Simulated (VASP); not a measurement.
Input:

```xyz
1
Lattice="0.0000 1.9557 1.9557 1.9557 0.0000 1.9557 1.9557 1.9557 0.0000" Properties=species:S:1:pos:R:3 pbc="T T T"
Pd     0.0000     0.0000     0.0000
```

Computed with r2SCAN meta-GGA, VASP's PBE PAW potentials (set 64) (plane waves; VASP). Numerical set-up: 480 eV cut-off, 20×20×20 Γ-centred mesh, first-order Methfessel-Paxton smearing of 0.10 eV, potentials Pd.

Each row applies one change to this cell, which was relaxed at other settings and keeps the small stress of the first row; at a fixed cut-off the stress holds a Pulay part, so it need not integrate to ΔE exactly. Stress is in GPa, positive when the cell is compressed.

| change | ΔE (meV/atom) | σxx | σyy | σzz | largest shear component, with its sign (GPa) | largest force (eV/Å) |
|---|---|---|---|---|---|---|
| none | 0.0 | 0.11 | 0.11 | 0.11 | 0.00 | 0.000 |
| biaxial strain of +0.5 % in the xy plane | 0.8 | -1.76 | -1.76 | -1.56 | 0.00 | 0.000 |
| biaxial strain of -0.5 % in the xy plane | 1.0 | 2.11 | 2.11 | 1.88 | 0.00 | 0.000 |
| biaxial strain of +1.0 % in the xy plane | 3.3 | -3.51 | -3.51 | -3.14 | 0.00 | 0.000 |
| biaxial strain of -1.0 % in the xy plane | … | … | … | … | … | … |
| biaxial strain of +1.5 % in the xy plane | 7.5 | -5.14 | -5.14 | -4.63 | 0.00 | 0.000 |
| biaxial strain of -1.5 % in the xy plane | … | … | … | … | … | … |
| biaxial strain of +2.0 % in the xy plane | 13.1 | -6.67 | -6.67 | -6.04 | 0.00 | 0.000 |
| biaxial strain of -2.0 % in the xy plane | 16.0 | 8.99 | 8.99 | 7.74 | 0.00 | 0.000 |
| biaxial strain of +2.5 % in the xy plane | 20.2 | -8.08 | -8.08 | -7.38 | 0.00 | 0.000 |
| biaxial strain of -2.5 % in the xy plane | 25.4 | 11.58 | 11.58 | 9.92 | 0.00 | 0.000 |
| biaxial strain of +3.0 % in the xy plane | 28.7 | -9.40 | -9.40 | -8.65 | 0.00 | 0.000 |
| biaxial strain of -3.0 % in the xy plane | 37.2 | 14.36 | 14.36 | 12.23 | 0.00 | 0.000 |

**Question.** Complete the blanks.

**Answer.** 
- biaxial strain of -1.0 % in the xy plane, ΔE (meV/atom): 3.9
- biaxial strain of -1.0 % in the xy plane, σxx: 4.25
- biaxial strain of -1.0 % in the xy plane, σyy: 4.25
- biaxial strain of -1.0 % in the xy plane, σzz: 3.73
- biaxial strain of -1.0 % in the xy plane, largest shear component, with its sign (GPa): 0.00
- biaxial strain of -1.0 % in the xy plane, largest force (eV/Å): 0.000
- biaxial strain of -1.5 % in the xy plane, ΔE (meV/atom): 8.9
- biaxial strain of -1.5 % in the xy plane, σxx: 6.54
- biaxial strain of -1.5 % in the xy plane, σyy: 6.54
- biaxial strain of -1.5 % in the xy plane, σzz: 5.68
- biaxial strain of -1.5 % in the xy plane, largest shear component, with its sign (GPa): 0.00
- biaxial strain of -1.5 % in the xy plane, largest force (eV/Å): 0.000

Failed runs are left out, and for metals the shear rows, which the mesh's noise covers.

The compound is Pd in the fcc structure.
